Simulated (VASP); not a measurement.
# ThP (Cmcm) in VASP: settings compared

ThP is run at these levels: PBEsol, LDA, PBE; tasks: single point.

All numbers are computed with VASP 6.6.1; they aren't measurements. Logs are shortened: lines on timing, memory, paths and dates and some standing lists are left out, and cuts for length are marked.

**1. The cell of the first run**

The structure is orthorhombic, space group Cmcm (No. 63). Conventional cell: a = 3.843 Å, b = 11.359 Å, c = 4.416 Å, α = 90.00°, β = 90.00°, γ = 90.00°. Th (site symmetry m2m) has 7 P at 2.93 to 3.36 Å and 8 Th at 3.66 to 4.02 Å within 4.1 Å. P (site symmetry m2m) has 7 Th at 2.93 to 3.36 Å and 4 P at 3.39 to 3.84 Å within 3.9 Å.

**2. Single point, PBEsol**

INCAR reads:

```
SYSTEM = ThP
PREC = Accurate
ENCUT = 500
EDIFF = 1E-6
ISMEAR = 0
SIGMA = 0.05
LREAL = .FALSE.
LASPH = .TRUE.
NELM = 200
ALGO = Normal
ISIF = 2
LWAVE = .FALSE.
LCHARG = .FALSE.
GGA = PS
NBANDS = 25
GGA_COMPAT = .FALSE.
LMAXMIX = 6
```

KPOINTS reads:

```
Automatic mesh
0
G
  10 10 8
  0 0 0
```

POSCAR reads:

```
ThP
1.0
    1.9215744072     -5.6792979299      0.0000000000
    1.9215744072      5.6792979299      0.0000000000
    0.0000000000      0.0000000000      4.4158076555
Th P
2 2
Direct
    0.8712750065      0.1287249935      0.2500000000
    0.1287249935      0.8712750065      0.7500000000
    0.6134144747      0.3865855253      0.2500000000
    0.3865855253      0.6134144747      0.7500000000
```

Potentials or basis: VASP PAW PBE potentials, release 64 (Th, P).

Started as:

```sh
> cat potpaw_PBE.64/Th/POTCAR potpaw_PBE.64/P/POTCAR > POTCAR
> mpirun -np 1 vasp_std > vasp.out
```

OUTCAR:

```text
SYSTEM = ThP
   PREC = Accurate
   ENCUT = 500
   EDIFF = 1E-6
   ISMEAR = 0
   LREAL = .FALSE.
   LASPH = .TRUE.
   NELM = 200
   ISIF = 2
   GGA = PS

 ion  position               nearest neighbor table
   1  0.871  0.129  0.250-   3 2.93   4 2.93   4 2.93   4 2.93   4 2.93   3 3.36   3 3.36   2 3.66
                             2 3.66
   2  0.129  0.871  0.750-   4 2.93   3 2.93   3 2.93   3 2.93   3 2.93   4 3.36   4 3.36   1 3.66
                             1 3.66
   3  0.613  0.387  0.250-   1 2.93   2 2.93   2 2.93   2 2.93   2 2.93   1 3.36   1 3.36
   4  0.387  0.613  0.750-   2 2.93   1 2.93   1 2.93   1 2.93   1 2.93   2 3.36   2 3.36

  LATTYP: Found a base centered orthorhombic cell.
 ALAT       =     3.8431488144
 B/A-ratio  =     2.9555441146
 C/A-ratio  =     1.1490077196

  Lattice vectors:

 A1 = (   1.9215744072,  -5.6792979299,   0.0000000000)
 A2 = (   1.9215744072,   5.6792979299,   0.0000000000)
 A3 = (   0.0000000000,   0.0000000000,   4.4158076555)

Analysis of symmetry for initial positions (statically):
=====================================================================
 Subroutine PRICEL returns:
 Original cell was already a primitive cell.

 Routine SETGRP: Setting up the symmetry group for a
 base centered orthorhombic supercell.

 Subroutine GETGRP returns: Found  8 space group operations
 (whereof  4 operations were pure point group operations)
 out of a pool of  8 trial point group operations.

The static configuration has the point symmetry C_2h.
 The point group associated with its full space group is D_2h.

Analysis of symmetry for dynamics (positions and initial velocities):
=====================================================================
 Subroutine PRICEL returns:
 Original cell was already a primitive cell.

 Routine SETGRP: Setting up the symmetry group for a
 base centered orthorhombic supercell.

 Subroutine GETGRP returns: Found  8 space group operations
 (whereof  4 operations were pure point group operations)
 out of a pool of  8 trial point group operations.

The dynamic configuration has the point symmetry C_2h.
 The point group associated with its full space group is D_2h.

 Subroutine INISYM returns: Found  8 space group operations
 (whereof  4 operations are pure point group operations),
 and found     1 'primitive' translations

----------------------------------------------------------------------------------------

[... 95 lines left out ...]
   NELM   =    200;   NELMIN=  2; NELMDL= -5     # of ELM steps
   EDIFF  = 0.1E-05   stopping-criterion for ELM
   LREAL  =      F    real-space projection
   EDIFFG = 0.1E-04   stopping-criterion for IOM
   NSW    =      0    number of steps for IOM
   IBRION =     -1    ionic relax: 0-MD 1-quasi-New 2-CG
   NFREE  =      0    steps in history (QN), initial steepest desc. (CG)
   ISIF   =      2    stress and relaxation
   ISYM   =      2    0-nonsym 1-usesym 2-fastsym
   POTIM  = 0.5000    time-step for ionic-motion
   TEBEG  =    0.0;   TEEND  =   0.0 temperature during run
   PSTRESS=    0.0 pullay stress
   NELECT =      34.0000    total number of electrons
   NUPDOWN=      -1.0000    fix difference up-down
   EMIN   =  10.00;   EMAX   =-10.00  energy-range for DOS
   EFERMI =   0.00;   METHOD = LEGACY
   ISMEAR =     0;   SIGMA  =   0.05  broadening in eV -4-tet -1-fermi 0-gaus
   EFERMI_NEDOS =   21; number of points for ismear=-14 and -15
   IALGO  =     38    algorithm
   IMIX   =      4    mixing-type and parameters
     AMIX     =   0.40;   BMIX     =  1.00
     AMIX_MAG =   1.60;   BMIX_MAG =  1.00
  volume/ion in A,a.u.               =      24.10       162.60
  Fermi-wavevector in a.u.,A,eV,Ry     =   1.156744  2.185929 18.205356  1.338056
  Thomas-Fermi vector in A             =   2.293361
   LORBIT       =      0    0 simple, 1 ext, 2 COOP (PROOUT), +10 PAW based schemes
   GGA     = PS    functional components
   LHFCALC =     F    Hartree Fock is set to
   AEXX    =    0.0000 exact exchange contribution
   IVDW    =     0    specifies the selected vdW correction
   LEPSILON=     F    determine dielectric tensor
   LRPA    =     F    only Hartree local field effects (RPA)
 non-spin polarized calculation
 Gauss-broadening in eV      SIGMA  =   0.05
  energy-cutoff  :      500.00
  volume of cell :       96.38
 maximum number of plane-waves:      2472
 NGX is ok and might be reduce to    48
   NGX = 21   NGY = 21   NGZ = 17

 number of electron      33.9999999 magnetization

 Free energy of the ion-electron system (eV)
  ---------------------------------------------------
  ext. energy  EPLUGINS =         0.00000000
  ---------------------------------------------------
  free energy    TOTEN  =       -32.96057586 eV

  energy without entropy =      -32.95555538  energy(sigma->0) =      -32.95806562

 E-fermi :   7.8393     XC(G=0): -10.9372

 val. band max:        7.8367651843   @ k =  -0.2000   0.1000   0.1250
 cond. band min:       7.8401646852   @ k =   0.5000   0.4000   0.1250
 fundamental gap:      0.0033995009
 Fermi energy:         7.8393488825

 k-point     1 :       0.0000    0.0000    0.0000
  band No.  band energies     occupation
      1     -31.8245      2.00000
      2     -31.7281      2.00000
      3     -10.3954      2.00000
      4     -10.0467      2.00000
      5      -9.4858      2.00000
      6      -9.4448      2.00000
[... 661 lines left out ...]
     24      10.1221      0.00000
     25      10.2434      0.00000

 [... further k-points ...]

------------------------ aborting loop because EDIFF is reached ----------------------------------------

  FORCE on cell =-STRESS in cart. coord.  units (eV):
  Direction    XX          YY          ZZ          XY          YZ          ZX
  --------------------------------------------------------------------------------------
  -------------------------------------------------------------------------------------
  Total       -2.0491467     -2.0199443     -2.1449472      0.0000000      0.0000000      0.0000000
  in kB      -34.0636851    -33.5782438    -35.6562106      0.0000000      0.0000000      0.0000000
  external PRESSURE =     -34.4327132 kB  Pullay stress =       0.0000000 kB

 VOLUME and BASIS-vectors are now :
 -----------------------------------------------------------------------------
  energy-cutoff  :      500.00
  volume of cell :       96.38
      direct lattice vectors                 reciprocal lattice vectors
     1.921574407 -5.679297930  0.000000000     0.260203299 -0.088039051  0.000000000
     1.921574407  5.679297930  0.000000000     0.260203299  0.088039051  0.000000000
     0.000000000  0.000000000  4.415807656     0.000000000  0.000000000  0.226459139

 POSITION                                       TOTAL-FORCE (eV/Angst)
 -----------------------------------------------------------------------------------
      1.92157     -4.21716      1.10395         0.000000     -0.017638      0.000000
      1.92157      4.21716      3.31186         0.000000      0.017638      0.000000
      1.92157     -1.28823      1.10395         0.000000      0.016979     -0.000000
      1.92157      1.28823      3.31186         0.000000     -0.016979     -0.000000
 -----------------------------------------------------------------------------------
    total drift:                               -0.000000     -0.000000     -0.000000

  FREE ENERGIE OF THE ION-ELECTRON SYSTEM (eV)
  ---------------------------------------------------
  free  energy   TOTEN  =       -32.9605758622 eV

  energy  without entropy=      -32.9555553790  energy(sigma->0) =      -32.95806562
```

stdout:

```text
POSCAR found type information on POSCAR ThP
 POSCAR found :  2 types and       4 ions
 scaLAPACK will be used
 -----------------------------------------------------------------------------
|                                                                             |
|                                                                             |
|     You enforced a specific xc type in the INCAR file but a different       |
|     I HOPE YOU KNOW WHAT YOU ARE DOING!                                     |
|                                                                             |
 -----------------------------------------------------------------------------

 LDA part: xc-table for (Slater+PW92), standard interpolation
 POSCAR, INCAR and KPOINTS ok, starting setup
 FFT: planning ... GRIDC
 FFT: planning ... GRID_SOFT
 FFT: planning ... GRID
 WAVECAR not read
 entering main loop
```

Run time: 7.4 min. Hardware: 1 thread of Intel Xeon Platinum 8259CL at 2.50GHz (Skylake/Cascade Lake), shared host; peak memory 0.51 GiB.

Results:

* Free energy: -32.9606 eV
* Pressure: -3.4 GPa
* Largest force: 0.018 eV/Å
* Band gap on the k mesh: zero (bands 17 and 18 overlap by 1.79 eV)

Forces on the atoms (eV/Å):
```
Th   0.000 -0.018  0.000
Th   0.000  0.018  0.000
P    0.000  0.017  0.000
P    0.000 -0.017  0.000
```

Levels at points of the mesh, in eV from the Fermi level:
```
           k point  band 13  band 14  band 15  band 16  band 17  band 18  band 19  band 20  band 21  band 22
(0.00, 0.00, 0.00)    -2.05    -1.73    -1.36    -1.33    -0.98    -0.74    -0.66     1.50     1.53     1.66
(0.50, 0.00, 0.00)    -4.35    -4.07    -3.28    -1.12     0.65     0.70     0.77     1.03     1.64     1.80
(0.50, 0.50, 0.00)    -2.47    -1.91    -1.32    -1.31    -1.26     0.00     0.63     0.82     1.19     1.30
(0.00, 0.00, 0.50)    -2.76    -2.76    -2.48    -2.48     0.74     0.74     1.16     1.16     1.79     1.79
(0.50, 0.00, 0.50)    -2.39    -2.39    -1.58    -1.58    -0.05    -0.05     1.26     1.26     1.93     1.93
(0.50, 0.50, 0.50)    -2.82    -2.82    -2.52    -2.52     0.83     0.83     1.25     1.25     1.40     1.40
```

Caveat: the cell stands under tension; the PAW data sets were made with another functional, which shifts forces and pressure a little; spin-orbit coupling is left out, which moves the levels of the heavy elements.

(Continued in part 2 of 2.)
